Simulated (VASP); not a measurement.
Calculation: r2SCAN meta-GGA with spin-orbit coupling, VASP's PBE PAW potentials (set 64) (plane waves; VASP).

A VASP calculation is set up with these files.

File KPOINTS_OPT:
```
k-points along high-symmetry lines
5
Line-mode
Reciprocal
  0.000000   0.000000   0.000000 ! GAMMA
  0.500000   0.000000   0.000000 ! M

  0.500000   0.000000   0.000000 ! M
  0.333333   0.333333   0.000000 ! K

  0.333333   0.333333   0.000000 ! K
  0.000000   0.000000   0.000000 ! GAMMA

  0.000000   0.000000   0.000000 ! GAMMA
  0.000000   0.000000   0.500000 ! A

  0.000000   0.000000   0.500000 ! A
  0.500000   0.000000   0.500000 ! L

  0.500000   0.000000   0.500000 ! L
  0.333333   0.333333   0.500000 ! H

  0.333333   0.333333   0.500000 ! H
  0.000000   0.000000   0.500000 ! A

  0.500000   0.000000   0.500000 ! L
  0.500000   0.000000   0.000000 ! M

  0.333333   0.333333   0.500000 ! H
  0.333333   0.333333   0.000000 ! K
```

**INCAR**
```
SYSTEM = HfTi
PREC = Accurate
ENCUT = 400
EDIFF = 1E-6
NELM = 100
ALGO = Normal
LREAL = .FALSE.
LASPH = .TRUE.
ISMEAR = 0
SIGMA = 0.05
METAGGA = R2SCAN
LMIXTAU = .TRUE.
LMAXMIX = 6
LWAVE = .FALSE.
LCHARG = .FALSE.
LSORBIT = .TRUE.
MAGMOM = 0 0 0 0 0 0
GGA_COMPAT = .FALSE.
```

**KPOINTS**
```
Automatic mesh
0
Gamma
12 12 7
0 0 0
```

POSCAR:
```
HfTi
9.6309460
  0.3206202176   0.0000000000   0.0000000000
 -0.1603101088   0.2776652222   0.0000000000
  0.0000000000   0.0000000000   0.5000000003
Hf Ti
1 1
Cart
  0.1603102691   0.0925549815   0.2500000002
 -0.0000001603   0.1851102407   0.0000000000
```

POTCAR, in this order: Hf_pv Ti_sv (PBE.64 set). Program: vasp_ncl.

What VASP printed:

### OSZICAR
```
       N       E                     dE             d eps       ncg     rms          rms(c)
DAV:   1     0.161198758898E+03    0.16120E+03   -0.10408E+04  7472   0.142E+03
DAV:   2    -0.410887755893E+02   -0.20229E+03   -0.19719E+03  7770   0.455E+02
DAV:   3    -0.638805921870E+02   -0.22792E+02   -0.21830E+02 12594   0.119E+02
DAV:   4    -0.662356915422E+02   -0.23551E+01   -0.23382E+01 10370   0.318E+01
DAV:   5    -0.663811544821E+02   -0.14546E+00   -0.14541E+00 10778   0.698E+00    0.698E+01
DAV:   6    -0.597725137737E+02    0.66086E+01   -0.28515E+01 10420   0.531E+01    0.212E+01
DAV:   7    -0.610407305046E+02   -0.12682E+01   -0.37446E+01 10906   0.444E+01    0.361E+01
DAV:   8    -0.574917153162E+02    0.35490E+01   -0.91670E+00 11552   0.204E+01    0.120E+01
DAV:   9    -0.586730043785E+02   -0.11813E+01   -0.12821E+00  9396   0.726E+00    0.650E+00
DAV:  10    -0.586648694149E+02    0.81350E-02   -0.13083E-01 10086   0.341E+00    0.328E+00
DAV:  11    -0.586640885118E+02    0.78090E-03   -0.43312E-02  8768   0.183E+00    0.838E-01
DAV:  12    -0.586718696675E+02   -0.77812E-02   -0.52956E-02  8006   0.251E+00    0.132E+00
DAV:  13    -0.586660920348E+02    0.57776E-02   -0.27566E-02  7858   0.177E+00    0.290E-01
DAV:  14    -0.586689223567E+02   -0.28303E-02   -0.29616E-03  8488   0.466E-01    0.164E-01
DAV:  15    -0.586689728067E+02   -0.50450E-04   -0.29010E-04  9544   0.136E-01    0.102E-01
DAV:  16    -0.586689777363E+02   -0.49297E-05   -0.52181E-05  9870   0.601E-02    0.246E-02
DAV:  17    -0.586689733240E+02    0.44123E-05   -0.18819E-05  9020   0.378E-02    0.188E-02
DAV:  18    -0.586689814242E+02   -0.81002E-05   -0.15080E-05  9350   0.332E-02    0.159E-02
DAV:  19    -0.586689818321E+02   -0.40793E-06   -0.20567E-06  7350   0.130E-02
   1 F= -.58668982E+02 E0= -.58667978E+02  d E =-.200762E-02  mag=     0.0000     0.0000     0.0000
       N       E                     dE             ncg
```

**OUTCAR**
```
------------------------ aborting loop because EDIFF is reached ----------------------------------------
  FORCE on cell =-STRESS in cart. coord.  units (eV):
  Direction    XX          YY          ZZ          XY          YZ          ZX
  --------------------------------------------------------------------------------------
  Total       -0.0777316     -0.0777316     -0.0999502      0.0000000      0.0000000     -0.0000000
  in kB       -3.1319799     -3.1319792     -4.0272151      0.0000000      0.0000000     -0.0000000
  external PRESSURE =      -3.4303914 kB  Pullay stress =       0.0000000 kB
  volume of cell :       39.76
      direct lattice vectors                 reciprocal lattice vectors
     3.087876002  0.000000000  0.000000000     0.323847201  0.186973290  0.000000000
    -1.543938001  2.674178761  0.000000000     0.000000000  0.373946579  0.000000000
     0.000000000  0.000000000  4.815473003     0.000000000  0.000000000  0.207663920
 POSITION                                       TOTAL-FORCE (eV/Angst)
 -----------------------------------------------------------------------------------
      1.54394      0.89139      2.40774         0.000000      0.000000      0.000000
     -0.00000      1.78279      0.00000        -0.000000      0.000000      0.000000
 -----------------------------------------------------------------------------------
    total drift:                                0.002593     -0.001497     -0.000000
  FREE ENERGIE OF THE ION-ELECTRON SYSTEM (eV)
  ---------------------------------------------------
  free  energy   TOTEN  =       -58.6689818321 eV

  energy  without entropy=      -58.6669742166  energy(sigma->0) =      -58.66797802

 Ion:    1  E_soc:     -1.3296148

 Ion:    2  E_soc:     -0.0090353
```
(Selected blocks of OUTCAR.)

The structure comes from a computed database's HfTi entry (P-6m2); how it stands against other phases isn't given here. It was relaxed first.
